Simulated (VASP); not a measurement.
GW runs with VASP on BN (wurtzite), on PBE orbitals with a Kohn-Sham gap of 6.30 eV on the mesh.

BN has the hexagonal space group P6₃mc (No. 186), the wurtzite structure, Pearson symbol hP4. Cell: a = b = 2.550 Å, c = 4.220 Å, α = β = 90.00°, γ = 120.00°. B on 2b sees 4 N at 1.564–1.583 Å (tetrahedral). N on 2b has 4 B at 1.564–1.583 Å (tetrahedral). (Neighbours: up to the widest gap in distance over summed covalent radii, below 1.35, at either atom.)

Numerical set-up: PREC = Normal, 500 eV cut-off, 4×4×2 Γ-centred mesh, Gaussian smearing of 0.010 eV, potentials B_GW N_GW_new.

The mesh is coarse and the basis finite, so the quasiparticle values are not converged. The mesh also misses the K point, where wurtzite BN has its conduction-band minimum, so the Kohn-Sham and QP gaps, taken between mesh points, are well above the true indirect gaps at these levels.

| run | level | NBANDS | ENCUTGW (eV) | QP gap (eV) | smallest direct QP gap (eV) |
|---|---|---|---|---|---|
| run 1 | G0W0@PBE, 1 step(s) | 128 | 150 | 7.91 | 10.31 |
| run 2 | G0W0@PBE, 1 step(s) | 320 | 200 | ___ | ___ |

Question: What belongs in the gaps?

Answer: 
- run 2, QP gap (eV): 8.07
- run 2, smallest direct QP gap (eV): 10.42

Left out are failed runs and those that VASP or the mesh makes unfit.

The compound is BN in the wurtzite structure, a metastable high-pressure form. The cell was not relaxed at this level.
